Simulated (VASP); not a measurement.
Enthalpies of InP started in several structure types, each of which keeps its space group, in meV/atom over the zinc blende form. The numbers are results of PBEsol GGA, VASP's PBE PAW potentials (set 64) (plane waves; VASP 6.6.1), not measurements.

```json
[
 {"P (GPa)": "0", "wurtzite": "7", "NiAs type": "239", "CsCl type": "516", "zinc blende": "0"},
 {"P (GPa)": "5", "wurtzite": "7", "NiAs type": "100", "CsCl type": "339", "zinc blende": "0"},
 {"P (GPa)": "10", "wurtzite": "4", "NiAs type": "-21", "CsCl type": "176", "zinc blende": "0"},
 {"P (GPa)": "20", "wurtzite": "2", "NiAs type": "-248", "CsCl type": "-124", "zinc blende": "0"},
 {"P (GPa)": "30", "wurtzite": "0", "NiAs type": "-451", "CsCl type": "-395", "zinc blende": "0"},
 {"P (GPa)": "45", "wurtzite": "-4", "NiAs type": "-726", "CsCl type": "-771", "zinc blende": "0"}
]
```

Q: Which of these forms is stable at each pressure?

A: The zinc blende form is lowest at zero pressure; NiAs type takes over from zinc blende near 9 GPa; CsCl type takes over from NiAs type near 38 GPa (by linear interpolation, static lattice, among these forms alone).

Structures that changed their space group on the way, and pressures that one of them lacks, are left out. The rocksalt form, which InP takes under pressure in experiment, is not among the forms compared, so these rows don't show that the NiAs type is the true high-pressure phase.
